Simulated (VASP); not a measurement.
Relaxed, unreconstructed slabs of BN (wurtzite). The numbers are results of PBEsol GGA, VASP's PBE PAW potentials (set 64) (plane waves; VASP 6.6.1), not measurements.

At this cut-off the stress carries a Pulay error, which pulls relaxed volumes low. Slab and bulk use different k-meshes, so the surface energy is good to a few per cent at best.

Q: Order the faces (100) [20 atoms], (110) [32 atoms] by surface energy, lowest first.

A: (100) [20 atoms] (2.29 J/m²), (110) [32 atoms] (2.56 J/m²)

The cell is a thin slab with vacuum, built from BN (wurtzite, a metastable high-pressure form).
